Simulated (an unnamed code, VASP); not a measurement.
# Li2PdN2 in two plane-wave programs

One calculation is typed for both programs; each brings its own data sets. How far apart do they land? The cell is taken from a series of runs on this material, whose earlier steps may have relaxed, scaled, displaced or heated it; both programs get it as it stands.

Calculated with the unnamed code; plane waves, with VASP 6.6.1 beside it; PBEsol.

## (1) Starting point

The structure is trigonal, space group P-3m1 (No. 164). Conventional cell: a = 3.328 Å, b = 3.328 Å, c = 5.101 Å, α = 90.00°, β = 90.00°, γ = 120.00°. Pd has 6 N at 2.22 Å nearest. Nearest to N lie 4 Li at 2.04 to 2.21 Å and 3 Pd at 2.22 Å. Nearest to Li lie 4 N at 2.04 to 2.21 Å. Farther neighbours and most contacts between anions are not listed.

Structure file:

```xyz
5
Lattice="3.3280 0.0000 0.0000 -1.6640 2.8821 0.0000 0.0000 0.0000 5.1010" Properties=species:S:1:pos:R:3 pbc="T T T"
Pd    0.0000    0.0000    0.0000
N     0.0000    1.9214    1.1084
N     1.6640    0.9607    3.9926
Li    0.0000    1.9214    3.3192
Li    1.6640    0.9607    1.7818
```

## (2) VASP: relaxation of cell and atoms, PBEsol

The relaxed volume is the usual yardstick between codes: in a stiff, nearly cubic crystal its relative difference is about their pressure difference at one cell divided by the bulk modulus.

Lines of VASP's logs that name or quote its potential files are left out.

Input file INCAR:

```
PREC     = Accurate       # precision mode
ENCUT    = 600            # plane-wave cutoff, eV
EDIFF    = 1E-7           # SCF threshold, eV
ISMEAR   = -1             # smearing method
SIGMA    = 0.05           # smearing width, eV
LREAL    = F              # projectors in reciprocal space
LASPH    = T              # aspherical terms in the spheres
NELM     = 60             # most SCF steps
ALGO     = Normal         # electronic algorithm
ISIF     = 3              # what is computed and relaxed
LWAVE    = F              # write WAVECAR
LCHARG   = F              # write CHGCAR
GGA      = PS             # functional
IBRION   = 2              # ionic algorithm
NSW      = 90             # ionic steps
EDIFFG   = -0.015         # ionic threshold
```

Input file POSCAR:

```
Li2PdN2
1.0
    3.3280000000      0.0000000000      0.0000000000
   -1.6640000000      2.8821325440      0.0000000000
    0.0000000000      0.0000000000      5.1010000000
Pd N Li
1 2 2
Direct
    0.0000000000      0.0000000000      0.0000000000
    0.3333333330      0.6666666670      0.2173000000
    0.6666666670      0.3333333330      0.7827000000
    0.3333333330      0.6666666670      0.6507000000
    0.6666666670      0.3333333330      0.3493000000
```

Input file KPOINTS:

```
regular mesh
0
Gamma
  9 9 5
```

The projector-augmented-wave data sets are Pd, N and Li_sv (PBE family, release 64).

Started as:

```console
> mpirun -np 1 vasp_std > vasp.out
```

Numbers of over 12 decimals in the logs are rounded to 6 here.

Log:

```text
[banner, memory and clock lines left out]
POSCAR found type information on POSCAR PdN Li
 POSCAR found :  3 types and       5 ions
|                                                                             |
|                                                                             |
|     You enforced a specific xc type in the INCAR file but a different       |
|     [... a line on the potential file left out ...]
|     I HOPE YOU KNOW WHAT YOU ARE DOING!                                     |
|                                                                             |

 LDA part: xc-table for (Slater+PW92), standard interpolation
 POSCAR, INCAR and KPOINTS ok, starting setup
 FFT: planning ... GRIDC
 FFT: planning ... GRID_SOFT
 FFT: planning ... GRID
 WAVECAR not read
 entering main loop
N       E                     dE             d eps       ncg     rms          rms(c)
DAV:   1     0.174866202255E+03    0.17487E+03   -0.14341E+04  1708   0.178E+03
DAV:   2    -0.175081740161E+02   -0.19237E+03   -0.18831E+03  2123   0.389E+02
DAV:   3    -0.331957943946E+02   -0.15688E+02   -0.15620E+02  2937   0.984E+01
DAV:   4    -0.335856208196E+02   -0.38983E+00   -0.38900E+00  2278   0.158E+01
DAV:   5    -0.336037889759E+02   -0.18168E-01   -0.18163E-01  2456   0.258E+00    0.208E+01
DAV:   6    -0.316048139907E+02    0.19990E+01   -0.12796E+02  1786   0.720E+01    0.228E+01
DAV:   7    -0.270337522380E+02    0.45711E+01   -0.16231E+01  1745   0.390E+01    0.373E+00
DAV:   8    -0.270173583527E+02    0.16394E-01   -0.16758E+00  2020   0.982E+00    0.180E+00
DAV:   9    -0.270014296244E+02    0.15929E-01   -0.99553E-02  2064   0.324E+00    0.545E-01
DAV:  10    -0.270015069948E+02   -0.77370E-04   -0.18304E-02  2091   0.122E+00    0.206E-01
DAV:  11    -0.270014367353E+02    0.70259E-04   -0.30549E-03  2466   0.507E-01    0.105E-01
DAV:  12    -0.270015360582E+02   -0.99323E-04   -0.30066E-04  1878   0.163E-01    0.174E-02
DAV:  13    -0.270015366455E+02   -0.58736E-06   -0.37519E-05  2302   0.560E-02    0.116E-02
DAV:  14    -0.270015364737E+02    0.17187E-06   -0.13985E-05  1970   0.383E-02    0.576E-03
DAV:  15    -0.270015359375E+02    0.53615E-06   -0.21308E-06  1922   0.148E-02    0.176E-03
DAV:  16    -0.270015358158E+02    0.12168E-06   -0.36859E-07  2133   0.492E-03    0.567E-04
DAV:  17    -0.270015358334E+02   -0.17576E-07   -0.37265E-08   964   0.164E-03
   1 F= -.27001536E+02 E0= -.27001485E+02  d E =-.270015E+02
[...]
2 F= -.27216773E+02 E0= -.27216771E+02  d E =-.215238E+00
[...]
3 F= -.27241190E+02 E0= -.27241185E+02  d E =-.239655E+00
[...]
4 F= -.27247560E+02 E0= -.27247556E+02  d E =-.636995E-02
[...]
5 F= -.27252893E+02 E0= -.27252890E+02  d E =-.117031E-01
[...]
6 F= -.27252922E+02 E0= -.27252918E+02  d E =-.117317E-01
       N       E                     dE             d eps       ncg     rms          rms(c)
DAV:   1    -0.272534446379E+02   -0.52251E-03   -0.20722E-01  1708   0.387E+00    0.151E-01
DAV:   2    -0.272535073910E+02   -0.62753E-04   -0.31999E-03  2252   0.541E-01    0.102E-01
DAV:   3    -0.272534494039E+02    0.57987E-04   -0.39317E-04  2177   0.233E-01    0.599E-02
DAV:   4    -0.272534215909E+02    0.27813E-04   -0.84197E-05  1861   0.871E-02    0.171E-02
DAV:   5    -0.272534213897E+02    0.20128E-06   -0.60119E-06  2095   0.214E-02    0.102E-02
DAV:   6    -0.272534211376E+02    0.25202E-06   -0.44646E-07  1924   0.666E-03    0.208E-03
DAV:   7    -0.272534211279E+02    0.97257E-08   -0.62625E-08   994   0.298E-03
   7 F= -.27253421E+02 E0= -.27253417E+02  d E =-.499035E-03
[... lines that VASP prints between these steps are left out, but for these:]
 ZBRENT: extrapolating
 reached required accuracy - stopping structural energy minimisation
```

Hardware: 1 MPI rank of an x86-64 processor (model not recorded), shared host.

Parts of OUTCAR (step 2):

```text
 ion  position               nearest neighbor table
   1  0.000  0.000  0.000-   2 2.22   3 2.22   3 2.22   2 2.22   3 2.22   2 2.22   4 2.62   5 2.62
                             5 2.62   4 2.62   4 2.62   5 2.62
   2  0.333  0.667  0.217-   5 2.04   5 2.04   5 2.04   1 2.22   1 2.22   1 2.22
   3  0.667  0.333  0.783-   4 2.04   4 2.04   4 2.04   1 2.22   1 2.22   1 2.22
   4  0.333  0.667  0.651-   3 2.04   3 2.04   3 2.04   5 2.46   5 2.46   5 2.46   1 2.62   1 2.62
                             1 2.62
   5  0.667  0.333  0.349-   2 2.04   2 2.04   2 2.04   4 2.46   4 2.46   4 2.46   1 2.62   1 2.62
                             1 2.62

----------------------------------------------------------------------------------------

  volume of cell :      48.9275

  direct lattice vectors                    reciprocal lattice vectors
     3.328000000  0.000000000  0.000000000     0.300480769  0.173482653  0.000000000
    -1.664000000  2.882132544  0.000000000     0.000000000  0.346965306  0.000000000
     0.000000000  0.000000000  5.101000000     0.000000000  0.000000000  0.196039992

 Following reciprocal coordinates:
            Coordinates               Weight
  0.000000  0.000000  0.000000      1.000000
  0.111111 -0.000000  0.000000      6.000000
  0.222222  0.000000  0.000000      6.000000
  0.333333  0.000000  0.000000      6.000000
  0.444444  0.000000  0.000000      6.000000
  0.111111  0.111111  0.000000      6.000000
  0.222222  0.111111  0.000000     12.000000
  0.333333  0.111111  0.000000     12.000000
  0.444444  0.111111  0.000000      6.000000
  0.222222  0.222222  0.000000      6.000000
  0.333333  0.222222  0.000000     12.000000
  0.333333  0.333333  0.000000      2.000000
  0.000000  0.000000  0.200000      2.000000
  0.111111 -0.000000  0.200000      6.000000
[...]
11       5.5247      2.00000
     12       5.5247      2.00000
     13       5.8446      2.00000
     14       8.7192      0.00000
     15       8.7192      0.00000
     16      11.6092      0.00000
     17      13.7194      0.00000

 k-point    14 :       0.1111   -0.0000    0.2000
  band No.  band energies     occupation
      1     -37.7122      2.00000
      2     -37.5710      2.00000
      3      -8.5777      2.00000
      4      -6.7431      2.00000
      5       0.2805      2.00000
      6       0.4853      2.00000
      7       0.4856      2.00000
      8       2.6917      2.00000
      9       2.7772      2.00000
     10       4.5938      2.00000
     11       5.2332      2.00000
     12       5.5528      2.00000
     13       6.1144      2.00000
     14       8.2410      0.00000
     15       8.6965      0.00000
     16      11.8110      0.00000
     17      14.2315      0.00000

 k-point    15 :       0.0000    0.1111    0.2000
  band No.  band energies     occupation
      1     -37.7122      2.00000
      2     -37.5710      2.00000
      3      -8.5782      2.00000
      4      -6.7417      2.00000
      5       0.2590      2.00000
      6       0.4629      2.00000
      7       0.5277      2.00000
      8       2.6611      2.00000
      9       2.8020      2.00000
     10       4.5795      2.00000
     11       5.1140      2.00000
     12       5.6986      2.00000
     13       6.1841      1.99998
     14       8.3998      0.00000
     15       8.4276      0.00000
     16      11.8782      0.00000
     17      14.2007      0.00000

 k-point    16 :       0.2222    0.0000    0.2000
  band No.  band energies     occupation
      1     -37.6970      2.00000
      2     -37.5785      2.00000
      3      -8.2008      2.00000
      4      -6.9130      2.00000
      5       0.4729      2.00000
      6       0.7401      2.00000
      7       0.7576      2.00000
      8       2.0152      2.00000
      9       2.5336      2.00000
     10       4.3029      2.00000
     11       5.2405      2.00000
     12       5.4914      2.00000
     13       5.6555      2.00000
     14       7.9887      0.00000
     15       8.5510      0.00000
     16      12.0365      0.00000
     17      15.2901      0.00000

 [... further k-points ...]

------------------------ aborting loop because EDIFF is reached ----------------------------------------

  FORCE on cell =-STRESS in cart. coord.  units (eV):
  Direction    XX          YY          ZZ          XY          YZ          ZX
  --------------------------------------------------------------------------------------
  augment   108.94168   108.94158   110.01129    -0.00009    -0.00000     0.00000
  -------------------------------------------------------------------------------------
  Total       -0.0746438     -0.0746438     -0.0398482      0.0000000      0.0000000      0.0000000
  in kB       -2.6805521     -2.6805521     -1.4309972      0.0000000      0.0000000      0.0000000
  external PRESSURE =      -2.2640338 kB  Pullay stress =       0.0000000 kB

 VOLUME and BASIS-vectors are now :
 -----------------------------------------------------------------------------
  energy-cutoff  :      600.00
  volume of cell :       44.61
      direct lattice vectors                 reciprocal lattice vectors
     3.191426236  0.000000000 -0.000000000     0.313339531  0.180906663  0.000000000
    -1.595713118  2.763856195 -0.000000000    -0.000000000  0.361813325  0.000000000
     0.000000000 -0.000000000  5.058011314    -0.000000000  0.000000000  0.197706161

 POSITION                                       TOTAL-FORCE (eV/Angst)
 -----------------------------------------------------------------------------------
     -1.59571      2.76386      5.05801        -0.000000      0.000000      0.000000
     -0.00000      1.84257      1.06834        -0.000000     -0.000000      0.006773
      1.59571      0.92129      3.98967         0.000000      0.000000     -0.006773
     -0.00000      1.84257      3.25771         0.000000     -0.000000      0.004547
      1.59571      0.92129      1.80031        -0.000000      0.000000     -0.004547
 -----------------------------------------------------------------------------------
    total drift:                               -0.000000      0.000000      0.000000

  FREE ENERGIE OF THE ION-ELECTRON SYSTEM (eV)
  ---------------------------------------------------
  free  energy   TOTEN  =       -27.2534211279 eV

  energy  without entropy=      -27.2534134417  energy(sigma->0) =      -27.25341728

 reached required accuracy - stopping structural energy minimisation

[... 8 further parts left out ...]
```

CONTCAR:

```
Li2PdN2
   1.00000000000000
     3.1914262356079677    0.0000000000000000   -0.0000000000000000
    -1.5957131178039838    2.7638561945209528   -0.0000000000000000
     0.0000000000000000   -0.0000000000000000    5.0580113139276026
  Pd              N               Li
     1     2     2
Direct
     0.0000000000000000    1.0000000000000000    1.0000000000000000
     0.3333333329999988    0.6666666670000012    0.2112175093480907
     0.6666666670000012    0.3333333329999988    0.7887824906519093
     0.3333333329999988    0.6666666670000012    0.6440685823214852
     0.6666666670000012    0.3333333329999988    0.3559314176785148
```

The PAW data sets were made with PBE, which is usual practice but a small mismatch for other functionals. After so large a change of volume the plane waves of the start cell no longer fit, so the final stress carries a basis-set error.

[end of part 1 of 2]

[Lines on the potential files, build, host, timing and source positions are cut from VASP's logs without a mark.]

[Logs are printed without paths, hosts, clocks, repeated set-up lines and the standing remarks that a program may print on its own settings, such as how far it seeks lower states.]

[Hosts, paths, dates, database ids (printed as entryN), source tags and the programs' standing remarks are cut or masked in the printed files.]

[VASP runs that did not converge can be left out without a line of their own.]
